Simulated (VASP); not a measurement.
Consider the following.

```
CELL_PARAMETERS angstrom
      0.00000     1.89569     1.89569
      1.89569     0.00000     1.89569
      1.89569     1.89569     0.00000
ATOMIC_POSITIONS crystal
  Ru 0.00000 0.00000 0.00000
```

Method: LDA (Ceperley-Alder, Perdew-Zunger), VASP's LDA PAW potentials (set 64) (plane waves; VASP). Run with 400 eV cut-off, 15×15×15 Γ-centred mesh, first-order Methfessel-Paxton smearing of 0.10 eV, potentials Ru_pv.

Energy and stress use the plane-wave basis of the starting cell.

### Question
The ions, cell shape and volume are relaxed. Give the cell that the relaxation ends in.

### Answer

```
CELL_PARAMETERS angstrom
      0.00000     1.87340     1.87340
      1.87340     0.00000     1.87340
      1.87340     1.87340     0.00000
ATOMIC_POSITIONS crystal
  Ru 0.00000 0.00000 0.00000
```
Space group Fm-3m (225), at a tolerance of 0.03 Å.

### Question
How do energy and volume change from the first to the last step?

### Answer
The energy (σ→0) changes by -18.6 meV/atom and the volume by -3.5 %, in 4 ionic steps.

The structure comes from a computed database's Ru entry (Fm-3m); how it stands against other phases isn't given here. This run relaxes it. Symmetry was kept, so distortions that lower it aren't found.
